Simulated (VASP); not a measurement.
All values below come from TPSS meta-GGA, VASP's PBE PAW potentials (set 64) (plane waves; VASP).

VASP ran on this input.

### INCAR
```
ALGO=Normal
EDIFF=1E-7
ENCUT=520
ISIF=2
ISMEAR=0
LASPH=.TRUE.
LCHARG=.FALSE.
LMAXMIX=4
LMIXTAU=.TRUE.
LREAL=.FALSE.
LWAVE=.FALSE.
METAGGA=TPSS
NELM=100
PREC=Accurate
SIGMA=0.05
SYSTEM=YN
```

**POSCAR**
```
YN
1
    0.0000000000     2.4498670440     2.4498670440
    2.4498670440     0.0000000000     2.4498670440
    2.4498670440     2.4498670440     0.0000000000
Y N
1 1
Direct
  0.0000000000   0.0000000000   0.0000000000
  0.5000000000   0.5000000000   0.5000000000
```

KPOINTS:
```
Automatic
0
gamma
 9 9 9
```

POTCAR, in this order: Y_sv N (PBE.64 set). Program: vasp_std.

Output of the run:

File OUTCAR:
```
 ion  position               nearest neighbor table
   1  0.000  0.000  0.000-   2 2.45   2 2.45   2 2.45   2 2.45   2 2.45   2 2.45
   2  0.500  0.500  0.500-   1 2.45   1 2.45   1 2.45   1 2.45   1 2.45   1 2.45
  LATTYP: Found a face centered cubic cell.
 ALAT       =     4.8997340880
 Subroutine PRICEL returns:
 Original cell was already a primitive cell.
 Subroutine GETGRP returns: Found 48 space group operations
The static configuration has the point symmetry O_h .
The dynamic configuration has the point symmetry O_h .
 Subroutine INISYM returns: Found 48 space group operations
 Subroutine IBZKPT returns following result:
 Found     35 irreducible k-points:

 Following reciprocal coordinates:
            Coordinates               Weight
  0.000000  0.000000  0.000000      1.000000
  0.111111  0.000000  0.000000      8.000000
  0.222222  0.000000  0.000000      8.000000
  0.333333  0.000000  0.000000      8.000000
  0.444444  0.000000  0.000000      8.000000
  0.111111  0.111111  0.000000      6.000000
  0.222222  0.111111  0.000000     24.000000
  0.333333  0.111111  0.000000     24.000000
  0.444444  0.111111  0.000000     24.000000
...
```

### OSZICAR
```
       N       E                     dE             d eps       ncg     rms          rms(c)
DAV:   1     0.885866130301E+02    0.88587E+02   -0.10989E+04  1132   0.216E+03
DAV:   2    -0.778976420946E+01   -0.96376E+02   -0.88915E+02  1252   0.353E+02
DAV:   3    -0.147032070351E+02   -0.69134E+01   -0.65951E+01  1344   0.961E+01
DAV:   4    -0.149741742457E+02   -0.27097E+00   -0.26980E+00  1304   0.203E+01
DAV:   5    -0.149843788915E+02   -0.10205E-01   -0.10191E-01  1356   0.401E+00    0.647E+01
DAV:   6    -0.284980418317E+02   -0.13514E+02   -0.94807E+01   856   0.112E+02    0.234E+01
DAV:   7    -0.286254750873E+02   -0.12743E+00   -0.41283E+00  1172   0.225E+01    0.121E+01
DAV:   8    -0.287365446008E+02   -0.11107E+00   -0.10964E+00  1132   0.123E+01    0.213E+00
DAV:   9    -0.289660971321E+02   -0.22955E+00   -0.24303E-01  1292   0.526E+00    0.219E+00
DAV:  10    -0.289463574287E+02    0.19740E-01   -0.11985E-01   996   0.307E+00    0.950E-01
DAV:  11    -0.289633022047E+02   -0.16945E-01   -0.83809E-02  1216   0.301E+00    0.275E-01
DAV:  12    -0.289826173644E+02   -0.19315E-01   -0.14706E-02  1104   0.129E+00    0.222E-01
DAV:  13    -0.289828116758E+02   -0.19431E-03   -0.21742E-03  1276   0.396E-01    0.111E-01
DAV:  14    -0.289828239298E+02   -0.12254E-04   -0.29789E-04  1180   0.132E-01    0.424E-02
DAV:  15    -0.289828660927E+02   -0.42163E-04   -0.17209E-04  1044   0.121E-01    0.605E-02
DAV:  16    -0.289829295418E+02   -0.63449E-04   -0.90859E-05   960   0.896E-02    0.969E-03
DAV:  17    -0.289829393999E+02   -0.98581E-05   -0.50204E-06   932   0.271E-02    0.396E-03
DAV:  18    -0.289829394436E+02   -0.43710E-07   -0.22287E-07   780   0.543E-03
   1 F= -.28982939E+02 E0= -.28982939E+02  d E =-.473186E-06
```

**OUTCAR**
```
------------------------ aborting loop because EDIFF is reached ----------------------------------------
  FORCE on cell =-STRESS in cart. coord.  units (eV):
  Direction    XX          YY          ZZ          XY          YZ          ZX
  --------------------------------------------------------------------------------------
  Total       -0.0043161     -0.0043161     -0.0043161      0.0000000      0.0000000     -0.0000000
  in kB       -0.2351509     -0.2351509     -0.2351509      0.0000000      0.0000000     -0.0000000
  external PRESSURE =      -0.2351509 kB  Pullay stress =       0.0000000 kB
  volume of cell :       29.41
      direct lattice vectors                 reciprocal lattice vectors
     0.000000000  2.449867044  2.449867044    -0.204092708  0.204092708  0.204092708
     2.449867044  0.000000000  2.449867044     0.204092708 -0.204092708  0.204092708
     2.449867044  2.449867044  0.000000000     0.204092708  0.204092708 -0.204092708
 POSITION                                       TOTAL-FORCE (eV/Angst)
 -----------------------------------------------------------------------------------
      0.00000      0.00000      0.00000        -0.000000     -0.000000     -0.000000
      2.44987      2.44987      2.44987         0.000000      0.000000      0.000000
 -----------------------------------------------------------------------------------
    total drift:                                0.000000      0.000000      0.000000
  FREE ENERGIE OF THE ION-ELECTRON SYSTEM (eV)
  ---------------------------------------------------
  free  energy   TOTEN  =       -28.9829394436 eV

  energy  without entropy=      -28.9829389704  energy(sigma->0) =      -28.98293921
```
(Selected blocks of OUTCAR.)

OUTCAR:
```
 val. band max:        4.0379496750   @ k =   0.0000   0.0000   0.0000

 cond. band min:       4.2936548610   @ k =   0.4444   0.4444   0.0000


 Fermi energy:         4.1626283545

 k-point     1 :       0.0000    0.0000    0.0000
  band No.  band energies     occupation
      1     -37.2471      2.00000
      2     -16.6559      2.00000
      3     -16.6559      2.00000
      4     -16.6559      2.00000
      5      -9.2922      2.00000
      6       4.0379      1.99958
      7       4.0379      1.99958
      8       4.0379      1.99958
      9       7.2796      0.00000
     10       7.2796      0.00000
     11       7.2796      0.00000
     12       8.1443      0.00000

 k-point     2 :       0.1111    0.0000    0.0000
  band No.  band energies     occupation
      1     -37.2335      2.00000
      2     -16.8076      2.00000
      3     -16.6657      2.00000
      4     -16.6657      2.00000
      5      -9.0821      2.00000
      6       3.2771      2.00000
      7       3.6399      2.00000
      8       3.6399      2.00000
      9       7.3454      0.00000
     10       7.5820      0.00000
     11       7.5820      0.00000
     12       8.8631      0.00000

 k-point     3 :       0.2222    0.0000    0.0000
  band No.  band energies     occupation
      1     -37.1988      2.00000
      2     -17.1636      2.00000
      3     -16.6901      2.00000
      4     -16.6901      2.00000
      5      -8.5671      2.00000
      6       1.9073      2.00000
      7       2.8764      2.00000
      8       2.8764      2.00000
      9       7.6080      0.00000
     10       8.3755      0.00000
     11       8.3755      0.00000
     12      10.2526      0.00000

 k-point     4 :       0.3333    0.0000    0.0000
  band No.  band energies     occupation
      1     -37.1590      2.00000
      2     -17.5301      2.00000
      3     -16.7175      2.00000
      4     -16.7175      2.00000
      5      -7.9950      2.00000
      6       0.7105      2.00000
...
```

The compound is YN in the rock salt structure. It was relaxed first.
